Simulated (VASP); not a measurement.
These are PBE GGA, VASP's PBE PAW potentials (set 64) (plane waves; VASP) values and carry that method's errors.

The input files of a VASP run:

### KPOINTS
```
Automatic mesh
0
G
8 8 8
```

**INCAR**
```
SYSTEM = MgSe
LCHARG = .FALSE.
EDIFF = 1E-6   # SCF stop (eV)
GGA = PE
LASPH = .TRUE.
PREC = Accurate
LREAL = .FALSE.
ENCUT = 400
LWAVE = .FALSE.
ALGO = Normal   # blocked Davidson
SIGMA = 0.05   # width (eV)
NELM = 100
ISMEAR = 0
ISIF = 2
LMAXMIX = 4   # l cut-off of mixed one-centre charges
```

**POSCAR**
```
MgSe
5.5933480
  0.0000000000   0.5000000000   0.4946815396
  0.4746716993   0.0000000000   0.4946815396
  0.4746716993   0.5000000000   0.0000000000
Mg Se
1 1
direct
  0.0000000000   0.0000000000   0.0000000000
  0.4936130000   0.5063870000   0.5063870000
```

POTCAR, in this order: Mg Se (PBE.64 set). Program: vasp_std.

Output of the run:

### OSZICAR
```
       N       E                     dE             d eps       ncg     rms          rms(c)
DAV:   1     0.184222515259E+02    0.18422E+02   -0.30572E+03  1624   0.634E+02
DAV:   2    -0.697877933170E+01   -0.25401E+02   -0.23817E+02  1944   0.923E+01
DAV:   3    -0.777383078892E+01   -0.79505E+00   -0.79505E+00  1856   0.217E+01
DAV:   4    -0.777602665361E+01   -0.21959E-02   -0.21959E-02  2360   0.130E+00
DAV:   5    -0.777602846937E+01   -0.18158E-05   -0.18158E-05  1896   0.312E-02    0.298E+00
DAV:   6    -0.751258506050E+01    0.26344E+00   -0.55638E-01  1624   0.349E+00    0.190E+00
DAV:   7    -0.746894512686E+01    0.43640E-01   -0.23368E-01  1888   0.241E+00    0.945E-01
DAV:   8    -0.746847429122E+01    0.47084E-03   -0.92968E-03  1712   0.699E-01    0.208E-01
DAV:   9    -0.746843977190E+01    0.34519E-04   -0.12671E-04  2200   0.841E-02    0.123E-01
DAV:  10    -0.746845970363E+01   -0.19932E-04   -0.15900E-04  1864   0.713E-02    0.267E-02
DAV:  11    -0.746845461722E+01    0.50864E-05   -0.22174E-05  1792   0.232E-02    0.914E-03
DAV:  12    -0.746845472208E+01   -0.10486E-06   -0.12210E-06  1144   0.713E-03
   1 F= -.74684547E+01 E0= -.74684547E+01  d E =-.269660E-13
```

### OUTCAR
```
------------------------ aborting loop because EDIFF is reached ----------------------------------------
  FORCE on cell =-STRESS in cart. coord.  units (eV):
  Direction    XX          YY          ZZ          XY          YZ          ZX
  --------------------------------------------------------------------------------------
  Total        1.0927901     -0.1735682      0.0376253      0.0000000      0.0000000      0.0000000
  in kB       42.6101225     -6.7677775      1.4670869      0.0000000      0.0000000      0.0000000
  external PRESSURE =      12.4364773 kB  Pullay stress =       0.0000000 kB
  volume of cell :       41.09
      direct lattice vectors                 reciprocal lattice vectors
     0.000000000  2.796674000  2.766926000    -0.188323633  0.178783798  0.180705953
     2.655004000  0.000000000  2.766926000     0.188323633 -0.178783798  0.180705953
     2.655004000  2.796674000  0.000000000     0.188323633  0.178783798 -0.180705953
 POSITION                                       TOTAL-FORCE (eV/Angst)
 -----------------------------------------------------------------------------------
      0.00000      0.00000      0.00000         0.141771      0.000000      0.000000
      2.68892      2.79667      2.76693        -0.141771      0.000000      0.000000
 -----------------------------------------------------------------------------------
    total drift:                                0.000101      0.000000      0.000000
  FREE ENERGIE OF THE ION-ELECTRON SYSTEM (eV)
  ---------------------------------------------------
  free  energy   TOTEN  =        -7.4684547221 eV

  energy  without entropy=       -7.4684547221  energy(sigma->0) =       -7.46845472
```
(Selected blocks of OUTCAR.)

The compound is MgSe in the rock salt structure. The cell was not relaxed at this level, atoms are displaced from their ideal sites.
